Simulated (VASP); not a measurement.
All values below come from LDA (Ceperley-Alder, Perdew-Zunger), VASP's LDA PAW potentials (set 64) (plane waves; VASP).

VASP ran on this input.

### KPOINTS
```
Automatic mesh
0
Gamma
8 8 8
0 0 0
```

### INCAR
```
EDIFFG=-0.001
ENCUT=400   # plane-wave cut-off (eV)
LREAL=.FALSE.
PREC=Accurate
SIGMA=0.05
NELM=100   # most electronic steps
LCHARG=.FALSE.
ALGO=Normal   # blocked Davidson
IBRION=1
EDIFF=1E-8
SYSTEM=Si
ISIF=2
ISMEAR=0
LASPH=.TRUE.   # aspherical one-centre terms
LWAVE=.FALSE.
NSW=30   # most ionic steps
```

POSCAR:
```
Si
1.0
  0.0000000000   2.7014653578   2.7014653578
  2.7014653578   0.0000000000   2.7014653578
  2.7014653578   2.7014653578   0.0000000000
Si
2
Cartesian
  0.0000000000   0.0000000000   0.0000000000
  1.3507326789   1.3507326789   1.3507326789
```

POTCAR, in this order: Si (LDA.64 set). Program: vasp_std.

The run wrote:

OSZICAR:
```
       N       E                     dE             d eps       ncg     rms          rms(c)
DAV:   1     0.501500688564E+01    0.50150E+01   -0.28990E+03   464   0.634E+02
DAV:   2    -0.119581788811E+02   -0.16973E+02   -0.16375E+02   720   0.775E+01
DAV:   3    -0.121863886116E+02   -0.22821E+00   -0.22821E+00   568   0.116E+01
DAV:   4    -0.121874647440E+02   -0.10761E-02   -0.10761E-02   776   0.867E-01
DAV:   5    -0.121874654749E+02   -0.73090E-06   -0.73090E-06   576   0.188E-02    0.510E+00
DAV:   6    -0.119998615566E+02    0.18760E+00   -0.12868E-01   592   0.180E+00    0.306E+00
DAV:   7    -0.119151379653E+02    0.84724E-01   -0.22381E-01   560   0.242E+00    0.253E-01
DAV:   8    -0.119151413021E+02   -0.33368E-05   -0.63694E-03   496   0.596E-01    0.681E-02
DAV:   9    -0.119151239037E+02    0.17398E-04   -0.20590E-04   704   0.973E-02    0.592E-02
DAV:  10    -0.119151281854E+02   -0.42817E-05   -0.10592E-05   560   0.237E-02    0.341E-02
DAV:  11    -0.119151281319E+02    0.53560E-07   -0.67672E-07   680   0.574E-03    0.334E-03
DAV:  12    -0.119151281339E+02   -0.20644E-08   -0.62960E-09   536   0.660E-04
   1 F= -.11915128E+02 E0= -.11915128E+02  d E =-.119151E+02
```

File OUTCAR:
```
------------------------ aborting loop because EDIFF is reached ----------------------------------------
  FORCE on cell =-STRESS in cart. coord.  units (eV):
  Direction    XX          YY          ZZ          XY          YZ          ZX
  --------------------------------------------------------------------------------------
  Total       -0.0004839     -0.0004839     -0.0004839      0.0000000      0.0000000     -0.0000000
  in kB       -0.0196626     -0.0196626     -0.0196626      0.0000000      0.0000000     -0.0000000
  external PRESSURE =      -0.0196626 kB  Pullay stress =       0.0000000 kB
  volume of cell :       39.43
      direct lattice vectors                 reciprocal lattice vectors
     0.000000000  2.701465358  2.701465358    -0.185084735  0.185084735  0.185084735
     2.701465358  0.000000000  2.701465358     0.185084735 -0.185084735  0.185084735
     2.701465358  2.701465358  0.000000000     0.185084735  0.185084735 -0.185084735
 POSITION                                       TOTAL-FORCE (eV/Angst)
 -----------------------------------------------------------------------------------
      0.00000      0.00000      0.00000         0.000000      0.000000      0.000000
      1.35073      1.35073      1.35073        -0.000000     -0.000000     -0.000000
 -----------------------------------------------------------------------------------
    total drift:                                0.000000      0.000000     -0.000000
  FREE ENERGIE OF THE ION-ELECTRON SYSTEM (eV)
  ---------------------------------------------------
  free  energy   TOTEN  =       -11.9151281339 eV

  energy  without entropy=      -11.9151281339  energy(sigma->0) =      -11.91512813

 reached required accuracy - stopping structural energy minimisation
```
(Selected blocks of OUTCAR.)

The compound is Si in the diamond structure. It was relaxed first.
